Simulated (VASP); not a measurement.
VASP runs on K (bcc) share one base input (PBE GGA, plane waves, VASP's PBE PAW potentials (set 64)) and change the settings named in each case.

KPOINTS:
```
K-points
0
Gamma
 9 9 9
```

POSCAR:
```
K
4.5578170
 -0.5651003540   0.5752582870   0.5913879386
  0.5651003540  -0.5752582870   0.5913879386
  0.5651003540   0.5752582870  -0.5913879386
K
1
Cartesian
  0.0000000000   0.0000000000   0.0000000000
```

### INCAR
```
SYSTEM = K
PREC = Accurate
ENCUT = 400
EDIFF = 1E-6
NELM = 100
ALGO = Normal
LREAL = .FALSE.
LASPH = .TRUE.
ISMEAR = 1
SIGMA = 0.1
GGA = PE
LWAVE = .FALSE.
LCHARG = .FALSE.
ISIF = 2
```

POTCAR, in this order: K_sv (PBE.64 set). Program: vasp_std.

| change | irreducible k-points |
|---|---|
| base run | 125 |
| ISYM = -1 | 729 |
| ISYM = 0 | 365 |
| ISYM = 1 | 125 |
| SYMPREC = 1E-3 | 125 |

Left out are runs that ran out of time, are held back, or changed the cell or the kind of run, fixed moments of cells without a moment, rows past the twelfth, gaps on odd meshes, pressures of charged cells and columns that move by less than the noise.

The compound is K in the bcc structure. The cell was not relaxed at this level, it is distorted from the ideal structure.
